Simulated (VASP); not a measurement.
# LaAs (Fm-3m) in VASP: relaxation of cell and atoms with PBEsol

Aim: the relaxation of cell and atoms of LaAs with PBEsol.

All numbers are computed with VASP 6.6.1; they aren't measurements. Logs are shortened: lines on timing, memory, paths and dates and some standing lists are left out, and cuts for length are marked.

## (1) The cell of the first run

Symmetry: Fm-3m, No. 225, cubic system. Conventional cell: a = 5.440 Å, b = 5.440 Å, c = 5.440 Å, α = 90.00°, β = 90.00°, γ = 90.00°. Within 3.6 Å of La (site symmetry m-3m) lie 6 As at 2.72 Å. As (site symmetry m-3m) has 6 La at 2.72 Å within 3.6 Å.

## (2) Relaxation of cell and atoms, PBEsol, target pressure 30 GPa, at which the enthalpy is minimised

INCAR reads:

```
SYSTEM = LaAs
ALGO = Normal ; EDIFF = 1E-7
EDIFFG = -0.02 ; ENCUT = 500
GGA = PS ; GGA_COMPAT = .False.
IBRION = 2 ; ISIF = 3
ISMEAR = 1 ; LASPH = .True.
LCHARG = .False. ; LMAXMIX = 6
LREAL = .False. ; LWAVE = .False.
NELM = 200 ; NELMIN = 4
NSW = 80 ; PREC = Accurate
PSTRESS = 300.0 ; SIGMA = 0.1
```

KPOINTS reads:

```
k-points
0
Gamma
  7 7 7
  0 0 0
```

POSCAR reads:

```
LaAs
1.0
    0.0000000000      2.7200000000      2.7200000000
    2.7200000000      0.0000000000      2.7200000000
    2.7200000000      2.7200000000      0.0000000000
La As
1 1
Direct
    0.0000000000      0.0000000000      0.0000000000
    0.5000000000      0.5000000000      0.5000000000
```

Potentials or basis: VASP PAW PBE potentials, release 64 (La, As).

On the command line:

```bash
$ cat potpaw_PBE.64/La/POTCAR potpaw_PBE.64/As/POTCAR > POTCAR
$ mpirun -np 1 vasp_std > vasp.out
```

OUTCAR:

```text
SYSTEM = LaAs
   EDIFF = 1E-7
   EDIFFG = -0.02
   ENCUT = 500
   GGA = PS
   IBRION = 2
   ISIF = 3
   ISMEAR = 1
   LASPH = .True.
   LREAL = .False.
   NELM = 200
   NELMIN = 4
   NSW = 80
   PREC = Accurate
   PSTRESS = 300.0

 ion  position               nearest neighbor table
   1  0.000  0.000  0.000-   2 2.72   2 2.72   2 2.72   2 2.72   2 2.72   2 2.72
   2  0.500  0.500  0.500-   1 2.72   1 2.72   1 2.72   1 2.72   1 2.72   1 2.72

  LATTYP: Found a face centered cubic cell.
 ALAT       =     5.4400000000

  Lattice vectors:

 A1 = (   0.0000000000,   2.7200000000,   2.7200000000)
 A2 = (   2.7200000000,   0.0000000000,   2.7200000000)
 A3 = (   2.7200000000,   2.7200000000,   0.0000000000)

Analysis of symmetry for initial positions (statically):
=====================================================================
 Subroutine PRICEL returns:
 Original cell was already a primitive cell.

 Routine SETGRP: Setting up the symmetry group for a
 face centered cubic supercell.

 Subroutine GETGRP returns: Found 48 space group operations
 (whereof 48 operations were pure point group operations)
 out of a pool of 48 trial point group operations.

The static configuration has the point symmetry O_h .

Analysis of symmetry for dynamics (positions and initial velocities):
=====================================================================
 Subroutine PRICEL returns:
 Original cell was already a primitive cell.

 Routine SETGRP: Setting up the symmetry group for a
 face centered cubic supercell.

 Subroutine GETGRP returns: Found 48 space group operations
 (whereof 48 operations were pure point group operations)
 out of a pool of 48 trial point group operations.

The dynamic configuration has the point symmetry O_h .

 Subroutine INISYM returns: Found 48 space group operations
 (whereof 48 operations are pure point group operations),
 and found     1 'primitive' translations

----------------------------------------------------------------------------------------

                                     Primitive cell

  volume of cell :      40.2473

  direct lattice vectors                    reciprocal lattice vectors
     0.000000000  2.720000000  2.720000000    -0.183823529  0.183823529  0.183823529
     2.720000000  0.000000000  2.720000000     0.183823529 -0.183823529  0.183823529
     2.720000000  2.720000000  0.000000000     0.183823529  0.183823529 -0.183823529

  length of vectors
     3.846660890  3.846660890  3.846660890     0.318391693  0.318391693  0.318391693

  position of ions in fractional coordinates (direct lattice)
     0.000000000  0.000000000  0.000000000
     0.500000000  0.500000000  0.500000000

  ion indices of the primitive-cell ions
   primitive index   ion index
                 1           1
                 2           2

----------------------------------------------------------------------------------------

 KPOINTS: k-points

Automatic generation of k-mesh.
 Grid dimensions read from file:
 generate k-points for:    7    7    7

 Generating k-lattice:

  Cartesian coordinates                     Fractional coordinates (reciprocal lattice)
    -0.026260504  0.026260504  0.026260504     0.142857143  0.000000000  0.000000000
     0.026260504 -0.026260504  0.026260504     0.000000000  0.142857143  0.000000000
     0.026260504  0.026260504 -0.026260504     0.000000000  0.000000000  0.142857143

  Length of vectors
     0.045484528  0.045484528  0.045484528

  Shift w.r.t. Gamma in fractional coordinates (k-lattice)
     0.000000000  0.000000000  0.000000000

 Subroutine IBZKPT returns following result:
 ===========================================

 Found     20 irreducible k-points:

 Following reciprocal coordinates:
            Coordinates               Weight
  0.000000  0.000000  0.000000      1.000000
  0.142857  0.000000  0.000000      8.000000
  0.285714  0.000000  0.000000      8.000000
  0.428571  0.000000  0.000000      8.000000
  0.142857  0.142857  0.000000      6.000000
  0.285714  0.142857  0.000000     24.000000
[... 12 lines left out ...]
 -0.428571  0.428571  0.142857     24.000000
 -0.285714  0.428571  0.142857     24.000000
   k-points           NKPTS =     20   k-points in BZ     NKDIM =     20   number of bands    NBANDS=     12
   number of dos      NEDOS =    301   number of ions     NIONS =      2
   total plane-waves  NPLWV =  21952
   dimension x,y,z NGX =    28 NGY =   28 NGZ =   28
   dimension x,y,z NGXF=    56 NGYF=   56 NGZF=   56
   ions per type =               1   1
   NGX,Y,Z   is equivalent  to a cutoff of  12.10, 12.10, 12.10 a.u.
   NGXF,Y,Z  is equivalent  to a cutoff of  24.20, 24.20, 24.20 a.u.
 SYSTEM =  LaAs
   PREC   = accura    normal or accurate (medium, high low for compatibility)
   ISTART =      0    job   : 0-new  1-cont  2-samecut
   ICHARG =      2    charge: 1-file 2-atom 10-const
   ISPIN  =      1    spin polarized calculation?
   LNONCOLLINEAR =      F non collinear calculations
   LSORBIT =      F    spin-orbit coupling
   LASPH  =      T    aspherical Exc in radial PAW
   ENCUT  =  500.0 eV  36.75 Ry    6.06 a.u.   7.01  7.01  7.01*2*pi/ulx,y,z
   NELM   =    200;   NELMIN=  4; NELMDL= -5     # of ELM steps
   EDIFF  = 0.1E-06   stopping-criterion for ELM
   LREAL  =      F    real-space projection
   EDIFFG = -.2E-01   stopping-criterion for IOM
   NSW    =     80    number of steps for IOM
   IBRION =      2    ionic relax: 0-MD 1-quasi-New 2-CG
   NFREE  =      1    steps in history (QN), initial steepest desc. (CG)
   ISIF   =      3    stress and relaxation
   ISYM   =      2    0-nonsym 1-usesym 2-fastsym
   POTIM  = 0.5000    time-step for ionic-motion
   TEBEG  =    0.0;   TEEND  =   0.0 temperature during run
   PSTRESS=  300.0 pullay stress
   NELECT =      16.0000    total number of electrons
   NUPDOWN=      -1.0000    fix difference up-down
   EMIN   =  10.00;   EMAX   =-10.00  energy-range for DOS
   EFERMI =   0.00;   METHOD = LEGACY
   ISMEAR =     1;   SIGMA  =   0.10  broadening in eV -4-tet -1-fermi 0-gaus
   EFERMI_NEDOS =   21; number of points for ismear=-14 and -15
   IALGO  =     38    algorithm
   IMIX   =      4    mixing-type and parameters
     AMIX     =   0.40;   BMIX     =  1.00
     AMIX_MAG =   1.60;   BMIX_MAG =  1.00
  volume/ion in A,a.u.               =      20.12       135.80
  Fermi-wavevector in a.u.,A,eV,Ry     =   1.203749  2.274756 19.714999  1.449012
  Thomas-Fermi vector in A             =   2.339494
   LORBIT       =      0    0 simple, 1 ext, 2 COOP (PROOUT), +10 PAW based schemes
   GGA     = PS    functional components
   LHFCALC =     F    Hartree Fock is set to
   AEXX    =    0.0000 exact exchange contribution
   IVDW    =     0    specifies the selected vdW correction
   LEPSILON=     F    determine dielectric tensor
   LRPA    =     F    only Hartree local field effects (RPA)
 conjugate gradient relaxation of ions
 non-spin polarized calculation
 Methfessel and Paxton  Order N= 1 SIGMA  =   0.10
  energy-cutoff  :      500.00
  volume of cell :       40.25
 maximum number of plane-waves:      1032
   NGX = 13   NGY = 13   NGZ = 13

--------------------------------------- Ionic step        1  -------------------------------------------

 number of electron      16.0000001 magnetization

 Free energy of the ion-electron system (eV)
  ---------------------------------------------------
  ext. energy  EPLUGINS =         0.00000000
  ---------------------------------------------------
  free energy    TOTEN  =       -11.57578570 eV

  energy without entropy =      -11.57693443  energy(sigma->0) =      -11.57616861

------------------------ aborting loop because EDIFF is reached ----------------------------------------

  FORCE on cell =-STRESS in cart. coord.  units (eV):
  Direction    XX          YY          ZZ          XY          YZ          ZX
  --------------------------------------------------------------------------------------
  -------------------------------------------------------------------------------------
  Total       12.5141681     12.5141681     12.5141681      0.0000000      0.0000000      0.0000000
  in kB      498.1680364    498.1680364    498.1680364      0.0000000      0.0000000      0.0000000
  external PRESSURE =     198.1680364 kB  Pullay stress =     300.0000000 kB

 VOLUME and BASIS-vectors are now :
 -----------------------------------------------------------------------------
  energy-cutoff  :      500.00
  volume of cell :       40.25
      direct lattice vectors                 reciprocal lattice vectors
     0.000000000  2.720000000  2.720000000    -0.183823529  0.183823529  0.183823529
     2.720000000  0.000000000  2.720000000     0.183823529 -0.183823529  0.183823529
     2.720000000  2.720000000  0.000000000     0.183823529  0.183823529 -0.183823529
[... 8 lines left out ...]
  FREE ENERGIE OF THE ION-ELECTRON SYSTEM (eV)
  ---------------------------------------------------
  free  energy   TOTEN  =       -11.5757856966 eV

  energy  without entropy=      -11.5769344308  energy(sigma->0) =      -11.57616861

  enthalpy is  TOTEN    =        -4.0396730742 eV   P V=        7.5361126224

--------------------------------------- Ionic step        2  -------------------------------------------

 number of electron      15.9999998 magnetization

 E-fermi :   5.9989     XC(G=0):  -9.8995

 val. band max:        5.9615542950   @ k =   0.1429   0.1429   0.0000
 cond. band min:       6.2444656325   @ k =   0.0000   0.0000   0.0000
 fundamental gap:      0.2829113375
 Fermi energy:         5.9989177649

 k-point     1 :       0.0000    0.0000    0.0000
  band No.  band energies     occupation
      1     -25.7971      2.00000
      2      -9.3535      2.00000
      3      -9.3535      2.00000
      4      -9.3535      2.00000
      5      -3.8276      2.00000
      6       6.2445     -0.00282
      7       6.2445     -0.00282
      8       6.2445     -0.00282
      9       7.7276     -0.00000
     10       7.7276     -0.00000
     11       7.7276     -0.00000
     12       8.6747      0.00000

 k-point     2 :       0.1429    0.0000    0.0000
  band No.  band energies     occupation
      1     -25.7888      2.00000
      2      -9.4998      2.00000
      3      -9.3608      2.00000
      4      -9.3608      2.00000
      5      -3.5639      2.00000
      6       5.2724      2.00000
      7       5.6628      2.00002
      8       5.6628      2.00002
      9       7.7571     -0.00000
     10       7.9980     -0.00000
     11       7.9980     -0.00000
     12       8.8927      0.00000
[... 335 lines left out ...]
  FREE ENERGIE OF THE ION-ELECTRON SYSTEM (eV)
  ---------------------------------------------------
  free  energy   TOTEN  =       -12.6323444542 eV

  energy  without entropy=      -12.6316742033  energy(sigma->0) =      -12.63212104

  enthalpy is  TOTEN    =        -4.2684371334 eV   P V=        8.3639073208

--------------------------------------- Ionic step        4  -------------------------------------------

 number of electron      16.0000000 magnetization

 Free energy of the ion-electron system (eV)
  ---------------------------------------------------
  ext. energy  EPLUGINS =         0.00000000
  ---------------------------------------------------
  free energy    TOTEN  =       -12.56228100 eV

  energy without entropy =      -12.56157116  energy(sigma->0) =      -12.56204439

 E-fermi :   8.6747     XC(G=0): -10.9928

 val. band max:        8.4045933862   @ k =   0.2857   0.2857   0.0000
 cond. band min:       8.7092354336   @ k =   0.4286   0.4286   0.0000
 fundamental gap:      0.3046420474
 Fermi energy:         8.6746844518

 k-point     1 :       0.0000    0.0000    0.0000
  band No.  band energies     occupation
      1     -22.6125      2.00000
      2      -6.1190      2.00000
      3      -6.1190      2.00000
      4      -6.1190      2.00000
      5      -1.9111      2.00000
      6       8.7319      0.18557
      7       8.7319      0.18557
      8       8.7319      0.18557
      9      10.0600     -0.00000
     10      10.0600     -0.00000
     11      10.0600     -0.00000
     12      11.4349      0.00000

 k-point     2 :       0.1429    0.0000    0.0000
  band No.  band energies     occupation
      1     -22.5850      2.00000
      2      -6.5400      2.00000
      3      -6.1325      2.00000
      4      -6.1325      2.00000
      5      -1.3582      2.00000
      6       7.6014      2.00000
      7       7.9150      2.00000
      8       7.9150      2.00000
      9      10.1756     -0.00000
     10      10.4431     -0.00000
     11      10.4431     -0.00000
     12      12.0469      0.00000
[... 290 lines left out ...]
 POSITION                                       TOTAL-FORCE (eV/Angst)
 -----------------------------------------------------------------------------------
      0.00000      0.00000      0.00000         0.000000     -0.000000      0.000000
      2.80802      2.80802      2.80802         0.000000      0.000000     -0.000000
 -----------------------------------------------------------------------------------
    total drift:                                0.000000      0.000000      0.000000

  FREE ENERGIE OF THE ION-ELECTRON SYSTEM (eV)
  ---------------------------------------------------
  free  energy   TOTEN  =       -12.5622810008 eV

  energy  without entropy=      -12.5615711604  energy(sigma->0) =      -12.56204439

  enthalpy is  TOTEN    =        -4.2705862458 eV   P V=        8.2916947550

 reached required accuracy - stopping structural energy minimisation
```

Wall time 1.7 min (1 thread of Intel Xeon (Emerald Rapids), shared host); peak memory 0.18 GiB.

Results:

- Free energy: -12.5623 eV
- Relaxed volume: 22.14 Å³/atom
- Relaxed cell: a = 3.971 Å, b = 3.971 Å, c = 3.971 Å, α = 60.00°, β = 60.00°, γ = 60.00°
- Space group after relaxing (to 0.1 Å): Fm-3m (No. 225)
- Energy change on relaxing (the run minimises the enthalpy): -493.2 meV/atom
- Ionic steps: 4
- Pressure after relaxing: 29.9 GPa
- Band gap on the k mesh: zero (bands 8 and 9 overlap by 0.33 eV)

Step by step:
| step | energy change (eV) | largest force (eV/Å) | pressure (GPa) | volume (Å³) |
| --- | --- | --- | --- | --- |
| 1 | 0.0000 | 0.0000 | 49.82 | 40.25 |
| 2 | -1.9493 | 0.0000 | 0.61 | 56.56 |
| 3 | -1.0566 | 0.0000 | 28.35 | 44.67 |
| 4 | -0.9865 | 0.0000 | 29.87 | 44.28 |

Final structure:
```yaml
crystal:
  lattice:
    - [0.00000, 2.80802, 2.80802]
    - [2.80802, 0.00000, 2.80802]
    - [2.80802, 2.80802, 0.00000]
  atoms:
    - { symbol: La, position: [0.00000, 0.00000, 0.00000] }
    - { symbol: As, position: [0.50000, 0.50000, 0.50000] }
```

Caveat: the cell is relaxed towards a set pressure, so the run minimises the enthalpy, not the energy; semilocal functionals underestimate gaps, and a narrow one can read as zero; the PAW data sets were made with another functional, which shifts forces and pressure a little; spin-orbit coupling is left out, which moves the levels of the heavy elements.

The gap in the log of VASP goes by the Fermi energy; the results here count the filled bands.